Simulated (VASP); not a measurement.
Calculation: LDA (Ceperley-Alder, Perdew-Zunger), VASP's LDA PAW potentials (set 64) (plane waves; VASP).

The input files of a VASP run:

KPOINTS:
```
Automatic mesh
0
Gamma
13 13 13
0 0 0
```

INCAR:
```
ALGO = Normal
EDIFF = 1E-6
EDIFFG = -0.02
ENCUT = 500
IBRION = 2
ISIF = 3
ISMEAR = 1
LASPH = T
LCHARG = F
LMAXMIX = 4
LREAL = F
LWAVE = F
NELM = 100
NSW = 40
PREC = Accurate
PSTRESS = 300
SIGMA = 0.1
SYSTEM = Cr
```

POSCAR:
```
Cr
1.0
  2.7115996604   0.0000000000   0.0000000000
  0.0000000000   2.7115996604   0.0000000000
  0.0000000000   0.0000000000   2.7115996604
Cr
2
direct
  0.0000000000   0.0000000000   0.0000000000
  0.5000000000   0.5000000000   0.5000000000
```

POTCAR, in this order: Cr_pv (LDA.64 set). Program: vasp_std.

Output of the run:

File OSZICAR:
```
       N       E                     dE             d eps       ncg     rms          rms(c)
DAV:   1     0.222909143299E+03    0.22291E+03   -0.13918E+04  2688   0.184E+03
DAV:   2    -0.161741198948E+02   -0.23908E+03   -0.23724E+03  2832   0.499E+02
DAV:   3    -0.239911151754E+02   -0.78170E+01   -0.77871E+01  3392   0.104E+02
DAV:   4    -0.241087856249E+02   -0.11767E+00   -0.11765E+00  3408   0.123E+01
DAV:   5    -0.241111712025E+02   -0.23856E-02   -0.23856E-02  3688   0.133E+00    0.182E+01
DAV:   6    -0.211886758584E+02    0.29225E+01   -0.14660E+01  2800   0.485E+01    0.198E+00
DAV:   7    -0.211291842729E+02    0.59492E-01   -0.18720E-01  2808   0.472E+00    0.104E+00
DAV:   8    -0.211001943276E+02    0.28990E-01   -0.27016E-02  3232   0.255E+00    0.180E-01
DAV:   9    -0.210999433724E+02    0.25096E-03   -0.24903E-03  3160   0.535E-01    0.692E-02
DAV:  10    -0.211000037623E+02   -0.60390E-04   -0.19932E-04  3768   0.145E-01    0.354E-02
DAV:  11    -0.210999845381E+02    0.19224E-04   -0.13033E-04  2816   0.150E-01    0.702E-03
DAV:  12    -0.210999846884E+02   -0.15028E-06   -0.12889E-06  1952   0.136E-02
   1 F= -.17366732E+02 E0= -.17366935E+02  d E =-.173667E+02
```

### OUTCAR
```
------------------------ aborting loop because EDIFF is reached ----------------------------------------
  FORCE on cell =-STRESS in cart. coord.  units (eV):
  Direction    XX          YY          ZZ          XY          YZ          ZX
  --------------------------------------------------------------------------------------
  Total        3.7181560      3.7181560      3.7181560      0.0000000      0.0000000     -0.0000000
  in kB      298.7868494    298.7868494    298.7868494      0.0000000      0.0000000     -0.0000000
  external PRESSURE =      -1.2131506 kB  Pullay stress =     300.0000000 kB
  volume of cell :       19.94
      direct lattice vectors                 reciprocal lattice vectors
     2.711599660  0.000000000  0.000000000     0.368786003  0.000000000  0.000000000
     0.000000000  2.711599660  0.000000000     0.000000000  0.368786003  0.000000000
     0.000000000  0.000000000  2.711599660     0.000000000  0.000000000  0.368786003
 POSITION                                       TOTAL-FORCE (eV/Angst)
 -----------------------------------------------------------------------------------
      0.00000      0.00000      0.00000         0.000000      0.000000      0.000000
      1.35580      1.35580      1.35580        -0.000000     -0.000000     -0.000000
 -----------------------------------------------------------------------------------
    total drift:                               -0.000000      0.000000      0.000000
  FREE ENERGIE OF THE ION-ELECTRON SYSTEM (eV)
  ---------------------------------------------------
  free  energy   TOTEN  =       -21.0999846884 eV

  energy  without entropy=      -21.1005944673  energy(sigma->0) =      -21.10018795
  enthalpy is  TOTEN    =       -17.3667320142 eV   P V=        3.7332526742

 reached required accuracy - stopping structural energy minimisation
```
(Selected blocks of OUTCAR.)

The crystal is non-magnetic bcc Cr in the two-atom cubic cell. It was relaxed first under an external pressure of 30 GPa. The run is not spin-polarised, so no magnetic state was tried.
